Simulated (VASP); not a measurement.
Consider the following.

```xyz
2
Lattice="0.0000 2.3098 2.3098 2.3098 0.0000 2.3098 2.3098 2.3098 0.0000" Properties=species:S:1:pos:R:3 pbc="T T T"
Zr     0.0000     0.0000     0.0000
N      2.3098     2.3098     2.3098
```

Calculation: MS2 meta-GGA, VASP's PBE PAW potentials (set 64) (plane waves; VASP 6.6.1). Numerical set-up: 520 eV cut-off, 14×14×14 Γ-centred mesh, first-order Methfessel-Paxton smearing of 0.10 eV, potentials Zr_sv N.

**Question.** Give the stress tensor in GPa (positive for a compressed cell).

**Answer.** 
```
-7.27   0.00   0.00
 0.00  -7.27   0.00
 0.00   0.00  -7.27
```
The pressure is its mean diagonal, -7.27 GPa.

The compound is ZrN in the rock salt structure. This cell is one point of a volume scan, at 1.03 of the reference volume. The electron count is odd and the run is not spin-polarised, which forces a metal.
